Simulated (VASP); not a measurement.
Output of a VASP run:

File OUTCAR:
```
 ion  position               nearest neighbor table
   1  0.333  0.667  0.250-   3 1.43   3 1.46   3 1.46
   2  0.667  0.333  0.750-   4 1.45   4 1.45   4 1.45
   3  0.661  0.339  0.250-   1 1.43   1 1.46   1 1.46
   4  0.333  0.667  0.750-   2 1.45   2 1.45   2 1.45
  LATTYP: Found a hexagonal cell.
 ALAT       =     2.5128763026
 C/A-ratio  =     3.0436554044
 Subroutine PRICEL returns:
 Original cell was already a primitive cell.
 Subroutine GETGRP returns: Found  4 space group operations
The static configuration has the point symmetry C_1h.
 The point group associated with its full space group is C_2v.
The dynamic configuration has the point symmetry C_1h.
 Subroutine INISYM returns: Found  4 space group operations
 Subroutine IBZKPT returns following result:
 Found     93 irreducible k-points:

 Following reciprocal coordinates:
            Coordinates               Weight
  0.000000  0.000000  0.000000      1.000000
  0.100000  0.000000  0.000000      4.000000
 -0.100000  0.100000  0.000000      2.000000
  0.200000  0.000000  0.000000      4.000000
 -0.200000  0.200000  0.000000      2.000000
  0.300000  0.000000  0.000000      4.000000
 -0.300000  0.300000  0.000000      2.000000
  0.400000  0.000000  0.000000      4.000000
 -0.400000  0.400000  0.000000      2.000000
  0.500000  0.000000  0.000000      2.000000
  0.500000  0.500000  0.000000      1.000000
  0.100000  0.100000  0.000000      2.000000
 -0.100000  0.200000  0.000000      4.000000
  0.200000  0.100000  0.000000      4.000000
 -0.100000  0.300000  0.000000      4.000000
 -0.300000  0.200000  0.000000      4.000000
  0.300000  0.100000  0.000000      4.000000
 -0.100000  0.400000  0.000000      4.000000
 -0.400000  0.300000  0.000000      4.000000
  0.400000  0.100000  0.000000      4.000000
 -0.100000  0.500000  0.000000      4.000000
  0.500000  0.400000  0.000000      4.000000
  0.200000  0.200000  0.000000      2.000000
 -0.200000  0.400000  0.000000      4.000000
  0.300000  0.200000  0.000000      4.000000
 -0.200000  0.500000  0.000000      4.000000
  0.500000  0.300000  0.000000      4.000000
  0.400000  0.200000  0.000000      4.000000
  0.400000  0.400000  0.000000      2.000000
  0.300000  0.300000  0.000000      2.000000
 -0.300000 -0.400000  0.000000      4.000000
  0.000000  0.000000  0.250000      2.000000
  0.100000  0.000000  0.250000      8.000000
 -0.100000  0.100000  0.250000      4.000000
  0.200000  0.000000  0.250000      8.000000
 -0.200000  0.200000  0.250000      4.000000
  0.300000  0.000000  0.250000      8.000000
 -0.300000  0.300000  0.250000      4.000000
  0.400000  0.000000  0.250000      8.000000
 -0.400000  0.400000  0.250000      4.000000
   k-points           NKPTS =     93   k-points in BZ     NKDIM =     93   number of bands    NBANDS=     12
   number of dos      NEDOS =    301   number of ions     NIONS =      4
   total plane-waves  NPLWV =  25600
   dimension x,y,z NGX =    20 NGY =   20 NGZ =   64
   dimension x,y,z NGXF=    40 NGYF=   40 NGZF=  128
   ions per type =               2   2
   PREC   = accura    normal or accurate (medium, high low for compatibility)
   ISTART =      0    job   : 0-new  1-cont  2-samecut
   ICHARG =      2    charge: 1-file 2-atom 10-const
   ISPIN  =      1    spin polarized calculation?
   LNONCOLLINEAR =      F non collinear calculations
   LSORBIT =      F    spin-orbit coupling
   INIWAV =      1    electr: 0-lowe 1-rand  2-diag
   ENCUT  =  600.0 eV  44.10 Ry    6.64 a.u.   5.02  5.02 15.28*2*pi/ulx,y,z
   NELM   =    100;   NELMIN=  2; NELMDL= -5     # of ELM steps
   EDIFF  = 0.1E-06   stopping-criterion for ELM
   LREAL  =      F    real-space projection
   NLSPLINE    = F    spline interpolate recip. space projectors
   LMAXMIX     =    2 max onsite mixed and CHGCAR
   VOSKOWN=      0    Vosko Wilk Nusair interpolation
...
```

### OSZICAR
```
       N       E                     dE             d eps       ncg     rms          rms(c)
DAV:   1     0.792150167855E+02    0.79215E+02   -0.88414E+03  2240   0.136E+03
DAV:   2    -0.330784505529E+02   -0.11229E+03   -0.10156E+03  3272   0.286E+02
DAV:   3    -0.387802115426E+02   -0.57018E+01   -0.56651E+01  2884   0.696E+01
DAV:   4    -0.388498059496E+02   -0.69594E-01   -0.69534E-01  2760   0.833E+00
DAV:   5    -0.388510202597E+02   -0.12143E-02   -0.12139E-02  2864   0.110E+00    0.112E+01
DAV:   6    -0.355931617536E+02    0.32579E+01   -0.82149E+00  2648   0.247E+01    0.500E+00
DAV:   7    -0.352920086266E+02    0.30115E+00   -0.50948E-01  2828   0.654E+00    0.312E+00
DAV:   8    -0.351981528758E+02    0.93856E-01   -0.35573E-01  2796   0.453E+00    0.479E-01
DAV:   9    -0.351943372156E+02    0.38157E-02   -0.16944E-02  2668   0.119E+00    0.189E-01
DAV:  10    -0.351958633659E+02   -0.15262E-02   -0.16628E-03  2620   0.360E-01    0.450E-02
DAV:  11    -0.351960474355E+02   -0.18407E-03   -0.19961E-04  2788   0.140E-01    0.252E-02
DAV:  12    -0.351960596603E+02   -0.12225E-04   -0.54495E-05  2540   0.647E-02    0.418E-03
DAV:  13    -0.351960600613E+02   -0.40101E-06   -0.22506E-06  2932   0.133E-02    0.142E-03
DAV:  14    -0.351960601930E+02   -0.13169E-06   -0.26366E-07  2488   0.490E-03    0.456E-04
DAV:  15    -0.351960601998E+02   -0.67787E-08   -0.16164E-08  2000   0.142E-03
   1 F= -.35196060E+02 E0= -.35196060E+02  d E =-.230375E-14
```

**OUTCAR**
```
------------------------ aborting loop because EDIFF is reached ----------------------------------------
  FORCE on cell =-STRESS in cart. coord.  units (eV):
  Direction    XX          YY          ZZ          XY          YZ          ZX
  --------------------------------------------------------------------------------------
  Total       -0.3403466      0.2716683      0.0488056      0.0000000      0.0000000      0.0000000
  in kB      -13.0374488     10.4066325      1.8695659      0.0000000      0.0000000      0.0000000
  external PRESSURE =      -0.2537501 kB  Pullay stress =       0.0000000 kB
  volume of cell :       41.83
      direct lattice vectors                 reciprocal lattice vectors
     1.256437981 -2.176214813  0.000000000     0.397950402 -0.229756730  0.000000000
     1.256437981  2.176214813  0.000000000     0.397950402  0.229756730  0.000000000
     0.000000000  0.000000000  7.648329539     0.000000000  0.000000000  0.130747504
 POSITION                                       TOTAL-FORCE (eV/Angst)
 -----------------------------------------------------------------------------------
      1.25644      0.72541      1.91208         0.000000      1.044976      0.000000
      1.25644     -0.72541      5.73625         0.000000      0.000321      0.000000
      1.25644     -0.70041      1.91208         0.000000     -1.045371      0.000000
      1.25644      0.72541      5.73625         0.000000      0.000074      0.000000
 -----------------------------------------------------------------------------------
    total drift:                               -0.000000      0.000029     -0.000000
  FREE ENERGIE OF THE ION-ELECTRON SYSTEM (eV)
  ---------------------------------------------------
  free  energy   TOTEN  =       -35.1960601998 eV

  energy  without entropy=      -35.1960601998  energy(sigma->0) =      -35.19606020
```
(Selected blocks of OUTCAR.)

**POSCAR**
```
BN
1
    1.2564379812    -2.1762148128     0.0000000000
    1.2564379812     2.1762148128     0.0000000000
    0.0000000000     0.0000000000     7.6483295389
B N
2 2
Direct
  0.3333330000   0.6666670000   0.2500000000
  0.6666670000   0.3333330000   0.7500000000
  0.6609230817   0.3390769183   0.2500000000
  0.3333330000   0.6666670000   0.7500000000
```

Write an INCAR and KPOINTS that could have produced this output.

This is not unique; one that fits is the input of the run itself, PBE GGA, plane waves, VASP's PBE PAW potentials (set 64).

KPOINTS:
```
kpoints
0
gamma
10 10 4
0 0 0
```

**INCAR**
```
# general
SYSTEM = BN
PREC   = Accurate
ENCUT  = 600
LREAL  = .FALSE.
LASPH  = .TRUE.

# electronic loop
EDIFF  = 1E-7
NELM   = 100
ALGO   = Normal

# smearing
ISMEAR = 0
SIGMA  = 0.05

# functional
GGA    = PE

# ions
ISIF   = 2

# output
LWAVE  = .FALSE.
LCHARG = .FALSE.
```

POTCAR, in this order: B N (PBE.64 set). Program: vasp_std.

Without a dispersion term in the relaxation, distances and binding between the weakly bound layers, chains or molecules are unreliable, and so is what depends on them.

The compound is BN in the hex structure. This cell was strained or had an atom moved on purpose.
